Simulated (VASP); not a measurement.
CdSe (zinc blende): the LDA highest Γ mode (no LO-TO splitting) against the volume, with the cell scaled uniformly; LDA's own equilibrium is at 27.155 Å³/atom. VASP (PAW), 400 eV cut-off, 12×12×12 Γ-centred mesh, Gaussian smearing of 0.010 eV, potentials Cd Se.  Fit ln ω as a straight line in ln V.

```csv
V (Å³/atom),ln(ω/cm⁻¹)
24.711,5.3429
25.525,5.2886
26.34,5.2370
27.155,5.1826
27.969,5.1280
28.784,5.0722
```

**Question.** Fit the rows as the text says and predict the value at 23.896.

**Answer.** The slope is -1.77, a mode Grüneisen parameter of 1.77. The line misses the rows by up to 0.0042 and gives 5.4055 at 23.896. The run gave 5.3979, -0.0076 from the line.

Left out are failed runs and those whose mesh is unfit for this quantity.

The compound is CdSe in the zinc blende structure, whereas wurtzite is the usual form.
